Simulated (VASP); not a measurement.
# Be3NF3 (Pm-3m) in VASP: further runs, part 2 of 2

VASP 6.6.1. The steps go on from the part before.

## Step 3: Relaxation of cell and atoms, PBE

INCAR reads:

```
SYSTEM = Be3NF3
  ALGO = Fast
  EDIFF = 1E-6
  EDIFFG = -0.005
  ENCUT = 600
  GGA = PE
  IBRION = 2
  ISIF = 3
  ISMEAR = 0
  LASPH = .True.
  LCHARG = .False.
  LREAL = .False.
  LWAVE = .False.
  NELM = 100
  NSW = 100
  PREC = Accurate
  SIGMA = 0.02
```

KPOINTS reads:

```
k-points
0
Gamma
  6 6 6
  0 0 0
```

POSCAR reads:

```
Be3NF3
1.0
    3.6762979373      0.0000000000      0.0000000000
    0.0000000000      3.6762979373      0.0000000000
    0.0000000000      0.0000000000      3.6762979373
Be N F
3 1 3
Direct
    0.0000000000      0.5000000000      0.5000000000
    0.5000000000      0.0000000000      0.5000000000
    0.5000000000      0.5000000000      0.0000000000
    0.5000000000      0.5000000000      0.5000000000
    0.5000000000      0.0000000000      0.0000000000
    0.0000000000      0.5000000000      0.0000000000
    0.0000000000      0.0000000000      0.5000000000
```

Potentials or basis: VASP PAW PBE potentials, release 64 (Be, N, F).

Command:

```
$ cat potpaw_PBE.64/Be/POTCAR potpaw_PBE.64/N/POTCAR potpaw_PBE.64/F/POTCAR > POTCAR
$ mpirun -np 1 vasp_std > vasp.out
```

OUTCAR:

```text
SYSTEM = Be3NF3
   EDIFF = 1E-6
   EDIFFG = -0.005
   ENCUT = 600
   GGA = PE
   IBRION = 2
   ISIF = 3
   ISMEAR = 0
   LASPH = .True.
   LREAL = .False.
   NELM = 100
   NSW = 100
   PREC = Accurate

 ion  position               nearest neighbor table
   1  0.000  0.500  0.500-   4 1.84   6 1.84   7 1.84   6 1.84   7 1.84   4 1.84
   2  0.500  0.000  0.500-   4 1.84   5 1.84   7 1.84   5 1.84   4 1.84   7 1.84
   3  0.500  0.500  0.000-   4 1.84   5 1.84   6 1.84   4 1.84   5 1.84   6 1.84
   4  0.500  0.500  0.500-   1 1.84   2 1.84   3 1.84   3 1.84   2 1.84   1 1.84
   5  0.500  0.000  0.000-   2 1.84   3 1.84   2 1.84   3 1.84
   6  0.000  0.500  0.000-   1 1.84   3 1.84   1 1.84   3 1.84
   7  0.000  0.000  0.500-   1 1.84   2 1.84   1 1.84   2 1.84

  LATTYP: Found a simple cubic cell.
 ALAT       =     3.6762979373

  Lattice vectors:

 A1 = (   3.6762979373,   0.0000000000,   0.0000000000)
 A2 = (   0.0000000000,   3.6762979373,   0.0000000000)
 A3 = (   0.0000000000,   0.0000000000,   3.6762979373)

Analysis of symmetry for initial positions (statically):
=====================================================================
 Subroutine PRICEL returns:
 Original cell was already a primitive cell.

 Routine SETGRP: Setting up the symmetry group for a
 simple cubic supercell.

 Subroutine GETGRP returns: Found 48 space group operations
 (whereof 48 operations were pure point group operations)
 out of a pool of 48 trial point group operations.

The static configuration has the point symmetry O_h .

Analysis of symmetry for dynamics (positions and initial velocities):
=====================================================================
 Subroutine PRICEL returns:
 Original cell was already a primitive cell.

 Routine SETGRP: Setting up the symmetry group for a
 simple cubic supercell.

 Subroutine GETGRP returns: Found 48 space group operations
 (whereof 48 operations were pure point group operations)
 out of a pool of 48 trial point group operations.

The dynamic configuration has the point symmetry O_h .
[... 131 lines left out ...]
   AEXX    =    0.0000 exact exchange contribution
   IVDW    =     0    specifies the selected vdW correction
   LEPSILON=     F    determine dielectric tensor
   LRPA    =     F    only Hartree local field effects (RPA)
 conjugate gradient relaxation of ions
 non-spin polarized calculation
 RMM-DIIS sequential band-by-band and
 Gauss-broadening in eV      SIGMA  =   0.02
  energy-cutoff  :      600.00
  volume of cell :       49.69
 maximum number of plane-waves:      1675
 NGX is ok and might be reduce to    30
   NGX = 15   NGY = 15   NGZ = 15

 number of electron      31.9999961 magnetization

 Free energy of the ion-electron system (eV)
  ---------------------------------------------------
  ext. energy  EPLUGINS =         0.00000000
  ---------------------------------------------------
  free energy    TOTEN  =       -39.41555343 eV

  energy without entropy =      -39.41555343  energy(sigma->0) =      -39.41555343

 E-fermi :   4.7915     XC(G=0): -11.3154

 val. band max:        4.6631108321   @ k =   0.5000   0.5000   0.5000
 cond. band min:      11.2007311602   @ k =   0.5000   0.5000   0.5000
 fundamental gap:      6.5376203282
 Fermi energy:         4.7915178370

 k-point     1 :       0.0000    0.0000    0.0000
  band No.  band energies     occupation
      1     -20.2275      2.00000
      2     -18.8607      2.00000
      3     -18.8607      2.00000
      4      -7.7326      2.00000
      5      -3.5895      2.00000
      6      -3.5895      2.00000
[... 449 lines left out ...]
     19      11.2007      0.00000
     20      15.4118      0.00000

------------------------ aborting loop because EDIFF is reached ----------------------------------------

  FORCE on cell =-STRESS in cart. coord.  units (eV):
  Direction    XX          YY          ZZ          XY          YZ          ZX
  --------------------------------------------------------------------------------------
  -------------------------------------------------------------------------------------
  Total        0.0188666      0.0188666      0.0188666      0.0000000     -0.0000000      0.0000000
  in kB        0.6083769      0.6083769      0.6083769      0.0000000     -0.0000000      0.0000000
  external PRESSURE =       0.6083769 kB  Pullay stress =       0.0000000 kB

 VOLUME and BASIS-vectors are now :
 -----------------------------------------------------------------------------
  energy-cutoff  :      600.00
  volume of cell :       49.69
      direct lattice vectors                 reciprocal lattice vectors
     3.676297937  0.000000000  0.000000000     0.272012774  0.000000000  0.000000000
     0.000000000  3.676297937  0.000000000     0.000000000  0.272012774  0.000000000
     0.000000000  0.000000000  3.676297937     0.000000000  0.000000000  0.272012774

 POSITION                                       TOTAL-FORCE (eV/Angst)
 -----------------------------------------------------------------------------------
      0.00000      1.83815      1.83815         0.000000      0.000000      0.000000
      1.83815      0.00000      1.83815         0.000000      0.000000      0.000000
      1.83815      1.83815      0.00000         0.000000      0.000000      0.000000
      1.83815      1.83815      1.83815         0.000000      0.000000      0.000000
      1.83815      0.00000      0.00000         0.000000      0.000000      0.000000
      0.00000      1.83815      0.00000         0.000000      0.000000      0.000000
      0.00000      0.00000      1.83815         0.000000      0.000000      0.000000
 -----------------------------------------------------------------------------------
    total drift:                                0.000000     -0.000000      0.000000

  FREE ENERGIE OF THE ION-ELECTRON SYSTEM (eV)
  ---------------------------------------------------
  free  energy   TOTEN  =       -39.4155534281 eV

  energy  without entropy=      -39.4155534281  energy(sigma->0) =      -39.41555343

 reached required accuracy - stopping structural energy minimisation
```

CONTCAR:

```text
Be3NF3
   1.00000000000000
     3.6762979373000002    0.0000000000000000    0.0000000000000000
     0.0000000000000000    3.6762979373000002    0.0000000000000000
     0.0000000000000000    0.0000000000000000    3.6762979373000002
  Be              N               F
     3     1     3
Direct
     0.0000000000000000    0.5000000000000000    0.5000000000000000
     0.5000000000000000    0.0000000000000000    0.5000000000000000
     0.5000000000000000    0.5000000000000000    0.0000000000000000
     0.5000000000000000    0.5000000000000000    0.5000000000000000
     0.5000000000000000    0.0000000000000000    0.0000000000000000
     0.0000000000000000    0.5000000000000000    0.0000000000000000
     0.0000000000000000    0.0000000000000000    0.5000000000000000

  0.00000000E+00  0.00000000E+00  0.00000000E+00
  0.00000000E+00  0.00000000E+00  0.00000000E+00
  0.00000000E+00  0.00000000E+00  0.00000000E+00
  0.00000000E+00  0.00000000E+00  0.00000000E+00
  0.00000000E+00  0.00000000E+00  0.00000000E+00
  0.00000000E+00  0.00000000E+00  0.00000000E+00
  0.00000000E+00  0.00000000E+00  0.00000000E+00
```

Run time: 29 s. Hardware: 1 thread of Intel Xeon Platinum 8488C (Sapphire Rapids), shared host; peak memory 0.16 GiB.

What came out:

* Free energy: -39.4156 eV
* Pressure after relaxing: 0.1 GPa
* Band gap on the k mesh: 6.54 eV, direct

Final structure:
```cif
data_structure
_symmetry_space_group_name_H-M 'P 1'
_symmetry_Int_Tables_number 1
_cell_length_a 3.6763
_cell_length_b 3.6763
_cell_length_c 3.6763
_cell_angle_alpha 90.000
_cell_angle_beta 90.000
_cell_angle_gamma 90.000
_cell_volume 49.69
loop_
_atom_site_label
_atom_site_type_symbol
_atom_site_fract_x
_atom_site_fract_y
_atom_site_fract_z
_atom_site_occupancy
Be1 Be 0.00000 0.50000 0.50000 1
Be2 Be 0.50000 0.00000 0.50000 1
Be3 Be 0.50000 0.50000 0.00000 1
N1 N 0.50000 0.50000 0.50000 1
F1 F 0.50000 0.00000 0.00000 1
F2 F 0.00000 0.50000 0.00000 1
F3 F 0.00000 0.00000 0.50000 1
```

Caveat: the relaxation stopped at its first step, so nothing moved.

## Step 4: Single point, PBE

This run uses another cell than the first one, of 6.29 Å³/atom, 0.885 times its volume.

INCAR reads:

```
SYSTEM = Be3NF3
PREC = Accurate
ENCUT = 520
EDIFF = 1E-7
ISMEAR = 0
SIGMA = 0.1
LREAL = .FALSE.
LASPH = .TRUE.
NELM = 100
ALGO = Fast
ISIF = 2
LWAVE = .FALSE.
LCHARG = .FALSE.
GGA = PE
NBANDS = 25
```

KPOINTS reads:

```
regular mesh
0
G
  6 6 6
  0 0 0
```

Changes to POSCAR since step 3:

```diff
@@ -2,5 +2,5 @@
 1.0
-    3.6762979373      0.0000000000      0.0000000000
-    0.0000000000      3.6762979373      0.0000000000
-    0.0000000000      0.0000000000      3.6762979373
+    3.5312962406      0.0000000000      0.0000000000
+    0.0000000000      3.5312962406      0.0000000000
+    0.0000000000      0.0000000000      3.5312962406
 Be N F
```

Potentials or basis: VASP PAW PBE potentials, release 64 (Be, N, F).

Command:

```
$ cat potpaw_PBE.64/Be/POTCAR potpaw_PBE.64/N/POTCAR potpaw_PBE.64/F/POTCAR > POTCAR
$ mpirun -np 1 vasp_std > vasp.out
```

OUTCAR:

```text
SYSTEM = Be3NF3
   PREC = Accurate
   ENCUT = 520
   EDIFF = 1E-7
   ISMEAR = 0
   LREAL = .FALSE.
   LASPH = .TRUE.
   NELM = 100
   ISIF = 2
   GGA = PE

 ion  position               nearest neighbor table
   1  0.000  0.500  0.500-   4 1.77   6 1.77   7 1.77   6 1.77   7 1.77   4 1.77
   2  0.500  0.000  0.500-   4 1.77   5 1.77   7 1.77   5 1.77   4 1.77   7 1.77
   3  0.500  0.500  0.000-   4 1.77   5 1.77   6 1.77   4 1.77   5 1.77   6 1.77
   4  0.500  0.500  0.500-   1 1.77   2 1.77   3 1.77   3 1.77   2 1.77   1 1.77
   5  0.500  0.000  0.000-   2 1.77   3 1.77   2 1.77   3 1.77
   6  0.000  0.500  0.000-   1 1.77   3 1.77   1 1.77   3 1.77
   7  0.000  0.000  0.500-   1 1.77   2 1.77   1 1.77   2 1.77

  LATTYP: Found a simple cubic cell.
 ALAT       =     3.5312962406

  Lattice vectors:

 A1 = (   3.5312962406,   0.0000000000,   0.0000000000)
 A2 = (   0.0000000000,   3.5312962406,   0.0000000000)
 A3 = (   0.0000000000,   0.0000000000,   3.5312962406)

Analysis of symmetry for initial positions (statically):
=====================================================================
 Subroutine PRICEL returns:
 Original cell was already a primitive cell.

 Routine SETGRP: Setting up the symmetry group for a
 simple cubic supercell.

 Subroutine GETGRP returns: Found 48 space group operations
 (whereof 48 operations were pure point group operations)
 out of a pool of 48 trial point group operations.

The static configuration has the point symmetry O_h .

Analysis of symmetry for dynamics (positions and initial velocities):
=====================================================================
 Subroutine PRICEL returns:
 Original cell was already a primitive cell.

 Routine SETGRP: Setting up the symmetry group for a
 simple cubic supercell.

 Subroutine GETGRP returns: Found 48 space group operations
 (whereof 48 operations were pure point group operations)
[... 131 lines left out ...]
   LORBIT       =      0    0 simple, 1 ext, 2 COOP (PROOUT), +10 PAW based schemes
   GGA     = PE    functional components
   LHFCALC =     F    Hartree Fock is set to
   AEXX    =    0.0000 exact exchange contribution
   IVDW    =     0    specifies the selected vdW correction
   LEPSILON=     F    determine dielectric tensor
   LRPA    =     F    only Hartree local field effects (RPA)
 non-spin polarized calculation
 RMM-DIIS sequential band-by-band and
 Gauss-broadening in eV      SIGMA  =   0.10
  energy-cutoff  :      520.00
  volume of cell :       44.04
 maximum number of plane-waves:      1213
 NGX is ok and might be reduce to    28
   NGX = 13   NGY = 13   NGZ = 13

 number of electron      32.0000043 magnetization

 Free energy of the ion-electron system (eV)
  ---------------------------------------------------
  ext. energy  EPLUGINS =         0.00000000
  ---------------------------------------------------
  free energy    TOTEN  =       -38.94817121 eV

  energy without entropy =      -38.94817121  energy(sigma->0) =      -38.94817121

 E-fermi :   6.5338     XC(G=0): -11.9132

 val. band max:        6.0535104574   @ k =   0.5000   0.5000   0.5000
 cond. band min:      13.0978211509   @ k =   0.5000   0.5000   0.5000
 fundamental gap:      7.0443106936
 Fermi energy:         6.5338451779

 k-point     1 :       0.0000    0.0000    0.0000
  band No.  band energies     occupation
      1     -19.8328      2.00000
      2     -18.0351      2.00000
      3     -18.0351      2.00000
      4      -6.6792      2.00000
      5      -3.2766      2.00000
      6      -3.2766      2.00000
[... 549 lines left out ...]
     24      18.8829      0.00000
     25      18.8829      0.00000

------------------------ aborting loop because EDIFF is reached ----------------------------------------

  FORCE on cell =-STRESS in cart. coord.  units (eV):
  Direction    XX          YY          ZZ          XY          YZ          ZX
  --------------------------------------------------------------------------------------
  -------------------------------------------------------------------------------------
  Total        7.5043432      7.5043432      7.5043432     -0.0000000     -0.0000000      0.0000000
  in kB      273.0365677    273.0365677    273.0365677     -0.0000000     -0.0000000      0.0000000
  external PRESSURE =     273.0365677 kB  Pullay stress =       0.0000000 kB

 VOLUME and BASIS-vectors are now :
 -----------------------------------------------------------------------------
  energy-cutoff  :      520.00
  volume of cell :       44.04
      direct lattice vectors                 reciprocal lattice vectors
     3.531296241  0.000000000  0.000000000     0.283182133  0.000000000  0.000000000
     0.000000000  3.531296241  0.000000000     0.000000000  0.283182133  0.000000000
     0.000000000  0.000000000  3.531296241     0.000000000  0.000000000  0.283182133

 POSITION                                       TOTAL-FORCE (eV/Angst)
 -----------------------------------------------------------------------------------
      0.00000      1.76565      1.76565         0.000000      0.000000      0.000000
      1.76565      0.00000      1.76565         0.000000      0.000000      0.000000
      1.76565      1.76565      0.00000         0.000000      0.000000      0.000000
      1.76565      1.76565      1.76565         0.000000      0.000000      0.000000
      1.76565      0.00000      0.00000         0.000000      0.000000      0.000000
      0.00000      1.76565      0.00000         0.000000      0.000000      0.000000
      0.00000      0.00000      1.76565         0.000000      0.000000      0.000000
 -----------------------------------------------------------------------------------
    total drift:                                0.000000      0.000000     -0.000000

  FREE ENERGIE OF THE ION-ELECTRON SYSTEM (eV)
  ---------------------------------------------------
  free  energy   TOTEN  =       -38.9481712050 eV

  energy  without entropy=      -38.9481712050  energy(sigma->0) =      -38.94817121
```

OSZICAR:

```text
N       E                     dE             d eps       ncg     rms          rms(c)
DAV:   1     0.158664933031E+03    0.15866E+03   -0.18157E+04  1000   0.127E+03
DAV:   2    -0.342255807062E+02   -0.19289E+03   -0.18642E+03  1233   0.322E+02
DAV:   3    -0.425149930034E+02   -0.82894E+01   -0.82494E+01  1353   0.660E+01
DAV:   4    -0.425928950327E+02   -0.77902E-01   -0.77842E-01  1182   0.719E+00
DAV:   5    -0.425938560786E+02   -0.96105E-03   -0.96063E-03  1346   0.692E-01    0.105E+01
RMM:   6    -0.389559537673E+02    0.36379E+01   -0.92177E+00  1074   0.145E+01    0.377E+00
RMM:   7    -0.389634854546E+02   -0.75317E-02   -0.20494E+00  1185   0.721E+00    0.246E+00
RMM:   8    -0.389498241133E+02    0.13661E-01   -0.88452E-02  1192   0.202E+00    0.403E-01
RMM:   9    -0.389476943126E+02    0.21298E-02   -0.18998E-02  1251   0.842E-01    0.297E-01
RMM:  10    -0.389489877272E+02   -0.12934E-02   -0.18425E-02  1269   0.542E-01    0.183E-01
RMM:  11    -0.389485352305E+02    0.45250E-03   -0.75482E-03  1182   0.453E-01    0.136E-01
RMM:  12    -0.389481847702E+02    0.35046E-03   -0.49790E-04  1234   0.163E-01    0.320E-02
RMM:  13    -0.389481776085E+02    0.71617E-05   -0.38817E-04  1271   0.773E-02    0.149E-02
RMM:  14    -0.389481767677E+02    0.84082E-06   -0.33023E-05  1306   0.352E-02    0.125E-02
RMM:  15    -0.389481738760E+02    0.28916E-05   -0.29906E-06  1165   0.916E-03    0.101E-02
RMM:  16    -0.389481710325E+02    0.28435E-05   -0.93632E-06  1130   0.109E-02    0.171E-03
RMM:  17    -0.389481711565E+02   -0.12396E-06   -0.10659E-06  1084   0.574E-03    0.966E-04
RMM:  18    -0.389481712050E+02   -0.48569E-07   -0.15285E-07   984   0.193E-03
   1 F= -.38948171E+02 E0= -.38948171E+02  d E =-.748142E-13
```

Wall time 27 s (1 thread of Intel Xeon Platinum 8488C (Sapphire Rapids), shared host); peak memory 0.15 GiB.

What came out:

| Property | Result |
| --- | --- |
| Free energy | -38.9482 eV |
| Pressure | 27.3 GPa |
| Band gap on the k mesh | 7.04 eV, direct |

Caveat: so large a pressure means that the cell lies far from this level's equilibrium, or that cutoff or potentials fall short.

## Step 5: The runs side by side

```csv
task,cell,cutoff (eV),smearing,gap on the mesh (eV),pressure (GPa)
single point,"Pm-3m, 7.11 Å³/atom",520,gaussian 0.02 eV,6.53,-0.1
relaxation of cell and atoms,relaxed,600,gaussian 0.02 eV,6.54,0.1
single point,"Pm-3m, 6.29 Å³/atom",520,gaussian 0.1 eV,7.04,27.3
```

Alike in all rows: level PBE; potentials or basis VASP PAW PBE potentials, release 64 (Be, N, F); no spin polarisation; k mesh 6 × 6 × 6.

Caveats: the relaxation stopped at its first step, so nothing moved (some runs); so large a pressure means that the cell lies far from this level's equilibrium, or that cutoff or potentials fall short (some runs).

Total energies depend on the potentials used, so only differences within one code and one set of settings carry meaning.
